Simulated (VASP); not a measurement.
## InBi2B (ordered alloy on zincblende lattice): gaps by functional in VASP

```xyz
4
Lattice="2.1346 1.2324 7.4173 -2.1346 1.2324 7.4173 0.0000 -2.4648 7.4173" Properties=species:S:1:pos:R:3 pbc="T T T"
B     2.1346    1.2324    7.3933
In    0.0000    0.0000   11.0177
Bi    0.0000    0.0000    8.0950
Bi    0.0000    0.0000   19.8522
```

All runs share this cell. Band v is the last that the valence electrons fill when counted band by band, and c is the next. A negative gap between them is a band overlap, as in a metal.

| level | gap (eV) | least direct gap (eV) | pressure (GPa) |
| --- | --- | --- | --- |
| PBE | -1.22 | 0.00 | 1.3 |
| LDA | -1.21 | 0.00 | -2.5 |
| PBEsol | -1.23 | 0.00 | -1.1 |

Timing: 3 timed runs behind this (inputs of 4 atoms) took 10 to 11 min of wall time each, on one MPI rank of Intel Xeon Platinum 8488C. The hosts were shared with other jobs, which can slow a run.
